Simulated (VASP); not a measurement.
Input of a VASP 6.6.1 run:

The input INCAR:

```
SYSTEM = SnF
  PREC = Accurate
  ENCUT = 520
  EDIFF = 1E-7
  ISMEAR = -1
  SIGMA = 0.05
  LREAL = .False.
  LASPH = .True.
  NELM = 60
  ALGO = Normal
  ISIF = 2
  LWAVE = .False.
  LCHARG = .False.
  GGA = PE
  NBANDS = 18
```

KPOINTS

```
regular mesh
0
Gamma
  9 9 9
  0 0 0
```

File POSCAR:

```
SnF
1.0
    1.6539600000      0.9549200000      4.3243000000
   -1.6539600000      0.9549200000      4.3243000000
    0.0000000000     -1.9098300000      4.3243000000
Sn F
1 1
Direct
    0.9674130000      0.9579870000      0.9384100000
    0.7801310000      0.8011460000      0.7907480000
```

Potentials or basis: VASP PAW PBE potentials, release 64 (Sn_d, F).

Command:

```console
$ cat potpaw_PBE.64/Sn_d/POTCAR potpaw_PBE.64/F/POTCAR > POTCAR
$ mpirun -np 1 vasp_std > vasp.out
```

Question: Estimate the band gap on the k mesh.

Answer: None (metal or under the smearing width).

Question: Estimate the pressure.

Answer: -0.8 GPa.

Forces in eV/Å, atoms in the order of the input:
```
Sn  -0.016 -0.014 -0.043
F    0.016  0.014  0.043
```

Caveat: an odd number of electrons without spin polarisation forces a metal; a magnetic or distorted state may lie lower.

Time and hardware: the PBE single point behind this (2 atoms in its input) took 3.5 min on one MPI rank of Intel Xeon Platinum 8488C (Sapphire Rapids). The host was shared, so the time is rough.
